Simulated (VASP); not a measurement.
# LuSe (I4/mmm) in VASP: a series of runs, part 3 of 3

VASP 6.6.1. Earlier steps stand in the parts before.

**5. Single point, PBEsol (20.82 Å³/atom)**

This run uses another cell than the first one, of 20.82 Å³/atom.

The input, INCAR:

```
SYSTEM = LuSe
ALGO = Normal ; EDIFF = 1E-6
ENCUT = 520 ; GGA = PS
ISIF = 2 ; ISMEAR = 0
LASPH = .True. ; LCHARG = .True.
LELF = .True. ; LREAL = .False.
LVHAR = .True. ; LWAVE = .False.
NBANDS = 22 ; NELM = 80
PREC = Accurate ; SIGMA = 0.15
```

The input, KPOINTS:

```
k-points
0
Gamma
  16 16 16
  0 0 0
```

The input, POSCAR:

```
LuSe
1.0
    0.0000000000      2.8253492964      2.6077974006
    2.8253492964      0.0000000000      2.6077974006
    2.8253492964      2.8253492964      0.0000000000
Lu Se
1 1
Direct
    0.5000000000      0.5000000000      0.5000000000
    0.0000000000      0.0000000000      0.0000000000
```

Potentials or basis: VASP PAW PBE potentials, release 64 (Lu, Se).

Launch:

```sh
$ cat potpaw_PBE.64/Lu/POTCAR potpaw_PBE.64/Se/POTCAR > POTCAR
$ mpirun -np 1 vasp_std > vasp.out
```

OUTCAR:

```text
SYSTEM = LuSe
   EDIFF = 1E-6
   ENCUT = 520
   GGA = PS
   ISIF = 2
   ISMEAR = 0
   LASPH = .True.
   LREAL = .False.
   NELM = 80
   PREC = Accurate

 ion  position               nearest neighbor table
   1  0.500  0.500  0.500-   2 2.61   2 2.61   2 2.83   2 2.83   2 2.83   2 2.83
   2  0.000  0.000  0.000-   1 2.61   1 2.61   1 2.83   1 2.83   1 2.83   1 2.83

  LATTYP: Found a body centered tetragonal cell.
 ALAT       =     3.9956472934
 C/A-ratio  =     1.3053191181

  Lattice vectors:

 A1 = (   0.0000000000,  -2.8253492964,  -2.6077974006)
 A2 = (   0.0000000000,   2.8253492964,  -2.6077974006)
 A3 = (   2.8253492964,   0.0000000000,   2.6077974006)

Analysis of symmetry for initial positions (statically):
=====================================================================
 Subroutine PRICEL returns:
 Original cell was already a primitive cell.

 Routine SETGRP: Setting up the symmetry group for a
 body centered tetragonal supercell.

 Subroutine GETGRP returns: Found 16 space group operations
 (whereof 16 operations were pure point group operations)
 out of a pool of 16 trial point group operations.

The static configuration has the point symmetry D_4h.

Analysis of symmetry for dynamics (positions and initial velocities):
=====================================================================
 Subroutine PRICEL returns:
 Original cell was already a primitive cell.

 Routine SETGRP: Setting up the symmetry group for a
 body centered tetragonal supercell.

 Subroutine GETGRP returns: Found 16 space group operations
 (whereof 16 operations were pure point group operations)
 out of a pool of 16 trial point group operations.

The dynamic configuration has the point symmetry D_4h.

 Subroutine INISYM returns: Found 16 space group operations
 (whereof 16 operations are pure point group operations),
 and found     1 'primitive' translations

----------------------------------------------------------------------------------------

                                     Primitive cell

  volume of cell :      41.6340

  direct lattice vectors                    reciprocal lattice vectors
     0.000000000  2.825349296  2.607797401    -0.176969269  0.176969269  0.191732686
     2.825349296  0.000000000  2.607797401     0.176969269 -0.176969269  0.191732686
     2.825349296  2.825349296  0.000000000     0.176969269  0.176969269 -0.191732686

  length of vectors
     3.844893487  3.844893487  3.995647293     0.315273956  0.315273956  0.315273956

  position of ions in fractional coordinates (direct lattice)
     0.500000000  0.500000000  0.500000000
     0.000000000  0.000000000  0.000000000

  ion indices of the primitive-cell ions
   primitive index   ion index
                 1           1
                 2           2

----------------------------------------------------------------------------------------

 KPOINTS: k-points

Automatic generation of k-mesh.
 Grid dimensions read from file:
 generate k-points for:   16   16   16

 Generating k-lattice:

  Cartesian coordinates                     Fractional coordinates (reciprocal lattice)
    -0.011060579  0.011060579  0.011983293     0.062500000  0.000000000  0.000000000
     0.011060579 -0.011060579  0.011983293     0.000000000  0.062500000  0.000000000
     0.011060579  0.011060579 -0.011983293    -0.000000000 -0.000000000  0.062500000

  Length of vectors
     0.019704622  0.019704622  0.019704622

  Shift w.r.t. Gamma in fractional coordinates (k-lattice)
     0.000000000  0.000000000  0.000000000

 Subroutine IBZKPT returns following result:
 ===========================================

 Found    349 irreducible k-points:

 Following reciprocal coordinates:
            Coordinates               Weight
  0.000000  0.000000  0.000000      1.000000
  0.062500  0.000000  0.000000      8.000000
  0.125000  0.000000  0.000000      8.000000
  0.187500  0.000000  0.000000      8.000000
  0.250000  0.000000  0.000000      8.000000
  0.312500 -0.000000  0.000000      8.000000
[... 16 lines left out ...]
 -0.125000  0.062500  0.000000      8.000000
 -0.062500  0.062500  0.000000      4.000000
 [... further k-points ...]
   k-points           NKPTS =    349   k-points in BZ     NKDIM =    349   number of bands    NBANDS=     22
   number of dos      NEDOS =    301   number of ions     NIONS =      2
   total plane-waves  NPLWV =  27000
   dimension x,y,z NGX =    30 NGY =   30 NGZ =   30
   dimension x,y,z NGXF=    60 NGYF=   60 NGZF=   60
   ions per type =               1   1
   NGX,Y,Z   is equivalent  to a cutoff of  12.97, 12.97, 12.48 a.u.
   NGXF,Y,Z  is equivalent  to a cutoff of  25.94, 25.94, 24.96 a.u.
 SYSTEM =  LuSe
   PREC   = accura    normal or accurate (medium, high low for compatibility)
   ISTART =      0    job   : 0-new  1-cont  2-samecut
   ICHARG =      2    charge: 1-file 2-atom 10-const
   ISPIN  =      1    spin polarized calculation?
   LNONCOLLINEAR =      F non collinear calculations
   LSORBIT =      F    spin-orbit coupling
   LASPH  =      T    aspherical Exc in radial PAW
   ENCUT  =  520.0 eV  38.22 Ry    6.18 a.u.   7.15  7.15  7.43*2*pi/ulx,y,z
   NELM   =     80;   NELMIN=  2; NELMDL= -5     # of ELM steps
   EDIFF  = 0.1E-05   stopping-criterion for ELM
   LREAL  =      F    real-space projection
   EDIFFG = 0.1E-04   stopping-criterion for IOM
   NSW    =      0    number of steps for IOM
   IBRION =     -1    ionic relax: 0-MD 1-quasi-New 2-CG
   NFREE  =      0    steps in history (QN), initial steepest desc. (CG)
   ISIF   =      2    stress and relaxation
   ISYM   =      2    0-nonsym 1-usesym 2-fastsym
   POTIM  = 0.5000    time-step for ionic-motion
   TEBEG  =    0.0;   TEEND  =   0.0 temperature during run
   PSTRESS=    0.0 pullay stress
   NELECT =      31.0000    total number of electrons
   NUPDOWN=      -1.0000    fix difference up-down
   EMIN   =  10.00;   EMAX   =-10.00  energy-range for DOS
   EFERMI =   0.00;   METHOD = LEGACY
   ISMEAR =     0;   SIGMA  =   0.15  broadening in eV -4-tet -1-fermi 0-gaus
   EFERMI_NEDOS =   21; number of points for ismear=-14 and -15
   IALGO  =     38    algorithm
   IMIX   =      4    mixing-type and parameters
     AMIX     =   0.40;   BMIX     =  1.00
     AMIX_MAG =   1.60;   BMIX_MAG =  1.00
  volume/ion in A,a.u.               =      20.82       140.48
  Fermi-wavevector in a.u.,A,eV,Ry     =   1.483814  2.804001 29.955986  2.201703
  Thomas-Fermi vector in A             =   2.597428
   LORBIT       =      0    0 simple, 1 ext, 2 COOP (PROOUT), +10 PAW based schemes
   GGA     = PS    functional components
   LHFCALC =     F    Hartree Fock is set to
   AEXX    =    0.0000 exact exchange contribution
   IVDW    =     0    specifies the selected vdW correction
   LEPSILON=     F    determine dielectric tensor
   LRPA    =     F    only Hartree local field effects (RPA)
 non-spin polarized calculation
 Gauss-broadening in eV      SIGMA  =   0.15
  energy-cutoff  :      520.00
  volume of cell :       41.63
 maximum number of plane-waves:      1141
 NGX is ok and might be reduce to    30
   NGX = 15   NGY = 15   NGZ = 15

 number of electron      30.9999998 magnetization

 Free energy of the ion-electron system (eV)
  ---------------------------------------------------
  ext. energy  EPLUGINS =         0.00000000
  ---------------------------------------------------
  free energy    TOTEN  =       -11.87134057 eV

  energy without entropy =      -11.86191463  energy(sigma->0) =      -11.86662760

 E-fermi :   5.9985     XC(G=0): -11.4425

 val. band max:        5.9948901200   @ k =  -0.1875   0.0625   0.0000
 cond. band min:       6.0160133120   @ k =  -0.3750   0.3125   0.0625
 fundamental gap:      0.0211231919
 Fermi energy:         5.9985398436

 k-point     1 :       0.0000    0.0000    0.0000
  band No.  band energies     occupation
      1     -51.1961      2.00000
      2     -21.9007      2.00000
      3     -21.8726      2.00000
      4     -21.8726      2.00000
      5     -10.0429      2.00000
      6      -0.1470      2.00000
[... 14 lines left out ...]
     21       7.7575      0.00000
     22      12.6203      0.00000
[... 552 lines left out ...]
  band No.  band energies     occupation
      1     -51.1955      2.00000
      2     -21.9069      2.00000
      3     -21.8900      2.00000
      4     -21.8741      2.00000
      5      -9.9397      2.00000
      6      -0.1633      2.00000
[... 14 lines left out ...]
     21       7.8927      0.00000
     22      13.0822      0.00000

 [... further k-points ...]

------------------------ aborting loop because EDIFF is reached ----------------------------------------

  FORCE on cell =-STRESS in cart. coord.  units (eV):
  Direction    XX          YY          ZZ          XY          YZ          ZX
  --------------------------------------------------------------------------------------
  -------------------------------------------------------------------------------------
  Total       -0.6739022     -0.6739022      5.3324871      0.0000000      0.0000000      0.0000000
  in kB      -25.9333908    -25.9333908    205.2070398      0.0000000      0.0000000      0.0000000
  external PRESSURE =      51.1134194 kB  Pullay stress =       0.0000000 kB

 VOLUME and BASIS-vectors are now :
 -----------------------------------------------------------------------------
  energy-cutoff  :      520.00
  volume of cell :       41.63
      direct lattice vectors                 reciprocal lattice vectors
     0.000000000  2.825349296  2.607797401    -0.176969269  0.176969269  0.191732686
     2.825349296  0.000000000  2.607797401     0.176969269 -0.176969269  0.191732686
     2.825349296  2.825349296  0.000000000     0.176969269  0.176969269 -0.191732686

 POSITION                                       TOTAL-FORCE (eV/Angst)
 -----------------------------------------------------------------------------------
      2.82535      2.82535      2.60780         0.000000      0.000000      0.000000
      0.00000      0.00000      0.00000        -0.000000      0.000000      0.000000
 -----------------------------------------------------------------------------------
    total drift:                                0.000000     -0.000000      0.000000

  FREE ENERGIE OF THE ION-ELECTRON SYSTEM (eV)
  ---------------------------------------------------
  free  energy   TOTEN  =       -11.8713405665 eV

  energy  without entropy=      -11.8619146290  energy(sigma->0) =      -11.86662760
```

Wall time 6.4 min (1 thread of Intel Xeon Platinum 8488C (Sapphire Rapids), shared host); peak memory 0.45 GiB.

Results:

| Item | Value |
| --- | --- |
| Free energy | -11.8713 eV |
| Pressure | 5.1 GPa |
| Band gap on the k mesh | zero (an odd number of electrons rules out a gap without spin polarisation) |

Levels at points of the mesh, in eV from the Fermi level:
```csv
k point,band 12,band 13,band 14,band 15,band 16,band 17,band 18,band 19,band 20,band 21
"(0.00, 0.00, 0.00)",-5.92,-2.92,-2.92,-2.64,-0.52,-0.52,-0.14,0.26,0.44,1.76
"(0.50, 0.00, 0.00)",-5.93,-5.93,-5.31,-5.30,1.65,2.58,2.91,3.05,5.25,6.35
"(0.50, 0.50, 0.00)",-5.93,-5.70,-4.27,-4.27,-2.57,1.26,2.26,3.80,3.80,4.77
"(0.50, 0.00, 0.50)",-5.94,-5.93,-3.84,-3.80,-2.52,1.17,2.20,3.67,4.16,4.51
```

Caveat: the stress differs along the axes, from -3 to 21 GPa; the PAW data sets were made with another functional, which shifts forces and pressure a little; spin-orbit coupling is left out, which moves the levels of the heavy elements; an odd number of electrons without spin polarisation forces a metal; a magnetic or distorted state may lie lower.

**6. Single point, PBEsol (20.82 Å³/atom)**

This run uses another cell than the first one, of 20.82 Å³/atom.

The input, INCAR:

```
PREC = Accurate
ENCUT = 520
EDIFF = 1E-7
ISMEAR = 0
SIGMA = 0.15
LREAL = F
LASPH = T
NELM = 80
ALGO = Normal
ISIF = 2
LWAVE = F
LCHARG = F
GGA = PS
NBANDS = 22
```

The input, KPOINTS:

```
Automatic mesh
0
Gamma
  16 16 16
```

The input, POSCAR:

```
LuSe
1.0
    0.0000000000      2.6783237690      2.9019638038
    2.6783237690      0.0000000000      2.9019638038
    2.6783237690      2.6783237690      0.0000000000
Lu Se
1 1
Direct
    0.5000000000      0.5000000000      0.5000000000
    0.0000000000      0.0000000000      0.0000000000
```

Potentials or basis: VASP PAW PBE potentials, release 64 (Lu, Se).

Launch:

```sh
$ cat potpaw_PBE.64/Lu/POTCAR potpaw_PBE.64/Se/POTCAR > POTCAR
$ mpirun -np 1 vasp_std > vasp.out
```

It took 6.3 min on 1 thread of Intel Xeon Platinum 8488C (Sapphire Rapids), shared host; peak memory 0.46 GiB.

Results (log left out):

| Quantity | Value |
| --- | --- |
| Free energy | -11.8968 eV |
| Pressure | 5.0 GPa |
| Band gap on the k mesh | zero (an odd number of electrons rules out a gap without spin polarisation) |

Stress tensor (GPa, compression positive):
```
10.70  0.00  0.00
 0.00 10.70  0.00
 0.00  0.00 -6.28
```

Levels at points of the mesh, in eV from the Fermi level:
```tsv
k point	band 12	band 13	band 14	band 15	band 16	band 17	band 18	band 19	band 20	band 21
(0.00, 0.00, 0.00)	-5.93	-2.99	-2.75	-2.75	-0.79	-0.30	0.00	0.00	0.92	1.42
(0.50, 0.00, 0.00)	-5.93	-5.93	-5.32	-5.29	1.64	2.71	2.77	3.04	5.34	6.09
(0.50, 0.50, 0.00)	-5.97	-5.94	-3.70	-3.70	-2.55	1.57	1.87	3.94	3.94	4.34
(0.50, 0.00, 0.50)	-5.93	-5.88	-4.14	-4.08	-2.53	1.14	2.28	3.47	4.25	4.70
```

Caveat: the stress differs along the axes, from -6 to 11 GPa; the PAW data sets were made with another functional, which shifts forces and pressure a little; spin-orbit coupling is left out, which moves the levels of the heavy elements; an odd number of electrons without spin polarisation forces a metal; a magnetic or distorted state may lie lower.

**7. Summary**

| cell | gap on the mesh (eV) | pressure (GPa) |
| --- | --- | --- |
| a = 3.821, b = 3.821, c = 3.897 Å, angles 59.3, 59.3, 61.3°, 2 atoms | none | 7.7 |
| a = 3.800, b = 3.800, c = 3.949 Å, angles 58.7, 58.7, 62.6°, 2 atoms | none | 9.3 |
| a = 3.823, b = 3.823, c = 3.924 Å, angles 59.1, 59.1, 61.7°, 2 atoms | none | 7.2 |
| a = 3.845, b = 3.845, c = 3.996 Å, angles 58.7, 58.7, 62.6°, 2 atoms | none | 5.1 |
| a = 3.949, b = 3.949, c = 3.788 Å, angles 61.3, 61.3, 57.3°, 2 atoms | none | 5.0 |

Alike in all rows: task single point; level PBEsol; potentials or basis VASP PAW PBE potentials, release 64 (Lu, Se); no spin polarisation; k mesh 16 × 16 × 16; cutoff (eV) 520; smearing gaussian 0.15 eV.

Caveats: the PAW data sets were made with another functional, which shifts forces and pressure a little; spin-orbit coupling is left out, which moves the levels of the heavy elements; an odd number of electrons without spin polarisation forces a metal; a magnetic or distorted state may lie lower; the stress differs along the axes, from 4 to 16 GPa (at least some runs); the stress differs along the axes, from 0 to 27 GPa (at least some runs); the stress differs along the axes, from 2 to 18 GPa (at least some runs).

Absolute energies hang on the potentials; compare differences alone.

The gap in the log of VASP goes by the Fermi energy; the results here count the filled bands.